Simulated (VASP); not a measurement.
VASP runs on MoC (space group P6/mmm) share one base input (PBE GGA, plane waves, VASP's PBE PAW potentials (set 64)) and change the settings named in each case.

### POSCAR
```
MoC
1
    5.5117850000     0.0000000000     0.0000000000
   -2.7558920000     4.7733460000     0.0000000000
    0.0000000000     0.0000000000     4.4475370000
Mo C
3 3
Direct
  0.5000000000   0.0000000000   0.0000000000
  0.5000000000   0.5000000000   0.0000000000
  0.0000000000   0.5000000000   0.0000000000
  0.0000000000   0.0000000000   0.0000000000
  0.3333330000   0.6666670000   0.5000000000
  0.6666670000   0.3333330000   0.5000000000
```

### KPOINTS
```
Regular mesh
0
Gamma
 5 5 5
```

**INCAR**
```
# general
SYSTEM   =  MoC
PREC     =  Accurate
ENCUT    =  400
LREAL    =  .FALSE.
LASPH    =  .TRUE.

# electronic loop
EDIFF    =  1E-6
NELM     =  100
ALGO     =  Normal
LMAXMIX  =  4

# smearing
ISMEAR   =  0
SIGMA    =  0.1

# functional
GGA      =  PE

# ions
ISIF     =  2

# output
LWAVE    =  .FALSE.
LCHARG   =  .FALSE.
```

POTCAR, in this order: Mo_sv C (PBE.64 set). Program: vasp_std.

```csv
change,E(σ→0) (eV/atom),pressure (GPa),−TS (eV)
base run,-7.4896,-38.41,-0.0277
"GGA removed, POTCAR Mo_sv C (LDA.64 set)",-8.2174,-44.05,-0.0267
"GGA_COMPAT = .FALSE., LNONCOLLINEAR = .TRUE., LSORBIT = .TRUE., MAGMOM = 0.0 0.0 0.0 0.0 0.0 0.0 0.0 0.0 0.0 0.0 0.0 0.0 0.0 0.0 0.0 0.0 0.0 0.0, program vasp_ncl",-7.5420,…,…
KPOINTS 3×3×4 Γ-centred mesh,-7.4807,-38.41,…
```

Question: Some entries are withheld; supply them.

Answer: 
- GGA_COMPAT = .FALSE., LNONCOLLINEAR = .TRUE., LSORBIT = .TRUE., MAGMOM = 0.0 0.0 0.0 0.0 0.0 0.0 0.0 0.0 0.0 0.0 0.0 0.0 0.0 0.0 0.0 0.0 0.0 0.0, program vasp_ncl, pressure (GPa): -38.31
- GGA_COMPAT = .FALSE., LNONCOLLINEAR = .TRUE., LSORBIT = .TRUE., MAGMOM = 0.0 0.0 0.0 0.0 0.0 0.0 0.0 0.0 0.0 0.0 0.0 0.0 0.0 0.0 0.0 0.0 0.0 0.0, program vasp_ncl, −TS (eV): -0.0289
- KPOINTS 3×3×4 Γ-centred mesh, −TS (eV): -0.0329

Energies of different potentials or functionals have different zeros.  At 400 eV the pressure can carry a Pulay error.

Left out are runs that ran out of time, are held back, or changed the cell or the kind of run, fixed moments of cells without a moment, rows past the twelfth, gaps on odd meshes, pressures of charged cells and columns that move by less than the noise.

The structure was generated: MoC was put into an ordered model structure, which need not be its known phase. The cell was not relaxed at this level, its lattice was scaled by up to 2.5 %.
